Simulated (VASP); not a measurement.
Calculation: PBEsol GGA, VASP's PBE PAW potentials (set 64) (plane waves; VASP 6.6.1).

VASP ran on this input.

### KPOINTS
```
K-points
0
Gamma
 9 9 5
0 0 0
```

**INCAR**
```
SYSTEM=TiSe2
PREC=Accurate; ENCUT=400; LREAL=.FALSE.
LASPH=.TRUE.
EDIFF=1E-6; NELM=100; ALGO=Normal
LMAXMIX=4
ISMEAR=1; SIGMA=0.1
GGA=PS
IBRION=2; NSW=60; ISIF=3
EDIFFG=-0.02
LWAVE=.FALSE.; LCHARG=.FALSE.
```

POSCAR:
```
TiSe2
1
    1.7355841725    -3.0061200341     0.0000000000
    1.7355841725     3.0061200341     0.0000000000
   -0.0000000000     0.0000000000     6.0184414904
Ti Se
1 2
Direct
  0.0000000000   0.0000000000   0.0000000000
  0.3333330000   0.6666670000   0.2570711649
  0.6666670000   0.3333330000   0.7429288351
```

POTCAR, in this order: Ti_sv Se (PBE.64 set). Program: vasp_std.

Without a dispersion term in the relaxation, distances and binding between the weakly bound layers, chains or molecules are unreliable, and so is what depends on them.

Problem. Estimate the energy per atom (σ→0), volume per atom, band gap (on the k-mesh).

Solution. 
```yaml
energy per atom (σ→0): -626.0 kJ/mol-atom
band gap (on the k-mesh): none (metal, semimetal or under 0.01 eV)
volume_per_atom: 20.59 Å³/atom
```

**OSZICAR**
```
...
DAV:   3    -0.194644888924E+02    0.13594E-01   -0.12269E-01  2168   0.229E+00    0.222E-01
DAV:   4    -0.194636806864E+02    0.80821E-03   -0.63106E-03  1688   0.705E-01    0.580E-02
DAV:   5    -0.194638263167E+02   -0.14563E-03   -0.76035E-04  2240   0.158E-01    0.513E-02
DAV:   6    -0.194638838956E+02   -0.57579E-04   -0.12775E-04  2544   0.670E-02    0.328E-02
DAV:   7    -0.194639133014E+02   -0.29406E-04   -0.48549E-05  2336   0.416E-02    0.113E-02
DAV:   8    -0.194639127275E+02    0.57393E-06   -0.29195E-05  1984   0.249E-02    0.509E-03
DAV:   9    -0.194639126384E+02    0.89034E-07   -0.10400E-06   984   0.887E-03
   9 F= -.19463913E+02 E0= -.19463849E+02  d E =-.703630E-04
```

The compound is TiSe2 in the 1T layered structure. This run relaxes it. Symmetry was kept, so distortions that lower it aren't found. The start is the result of an earlier pass.
